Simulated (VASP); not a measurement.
A convergence study with VASP on TaC (rock salt): a few settings are varied, all else stays as given below, so the limit is that of these other settings. The cell's lengths are 1 % over those of the tabulated start and one atom is moved, so it is off equilibrium.

```yaml
crystal:
  lattice:
    - [0.00000, 2.25230, 2.25230]
    - [2.25230, 0.00000, 2.25230]
    - [2.25230, 2.25230, 0.00000]
  atoms:
    - { symbol: Ta, position: [0.00000, 0.00000, 0.00000] }
    - { symbol: C, position: [0.48655, 0.51345, 0.51345] }
```

Method: LDA (Ceperley-Alder, Perdew-Zunger), VASP's LDA PAW potentials (set 64) (plane waves; VASP). The last row used: 700 eV cut-off, 12×12×12 Γ-centred mesh, first-order Methfessel-Paxton smearing of 0.10 eV, potentials Ta_pv C.

```tsv
setting	E (eV/atom)	pressure (GPa)	electronic steps
ALGO = Normal, EDIFF = 1E-2	-12.0989	-16.59	9
ALGO = Normal, EDIFF = 1E-3	-12.0988	-17.68	10
ALGO = Normal, EDIFF = 1E-4	-12.0988	-17.42	11
ALGO = Normal, EDIFF = 1E-5	-12.0988	-17.37	12
ALGO = Normal, EDIFF = 1E-6	-12.0988	-17.37	12
ALGO = Normal, EDIFF = 1E-8	-12.0988	-17.38	14
ALGO = Normal, EDIFF = 1E-9	-12.0988	-17.38	15
ALGO = Fast, EDIFF = 1E-2	-12.0989	-15.38	9
ALGO = Fast, EDIFF = 1E-3	-12.0988	-17.64	11
ALGO = Fast, EDIFF = 1E-4	-12.0988	-17.14	12
ALGO = Fast, EDIFF = 1E-5	-12.0988	-17.32	14
ALGO = Fast, EDIFF = 1E-6	-12.0988	-17.39	15
ALGO = Fast, EDIFF = 1E-7	-12.0988	-17.38	17
ALGO = Fast, EDIFF = 1E-8	-12.0988	-17.38	20
ALGO = Fast, EDIFF = 1E-9	-12.0988	-17.38	22
ALGO = All, EDIFF = 1E-2	-12.0977	-17.43	12
ALGO = All, EDIFF = 1E-3	-12.0987	-17.33	14
ALGO = All, EDIFF = 1E-4	-12.0988	-17.35	16
ALGO = All, EDIFF = 1E-5	-12.0988	-17.39	19
ALGO = All, EDIFF = 1E-6	-12.0988	-17.38	22
ALGO = All, EDIFF = 1E-7	-12.0988	-17.38	24
ALGO = All, EDIFF = 1E-8	-12.0988	-17.38	27
ALGO = All, EDIFF = 1E-9	-12.0988	-17.38	30
```

Left out are rungs that failed or repeat a setting and relaxations that didn't move; long series are thinned to 24 rows.

The compound is TaC in the rock salt structure. The cell was not relaxed at this level, it is distorted from the ideal structure. The electron count is odd and the run is not spin-polarised, which forces a metal.
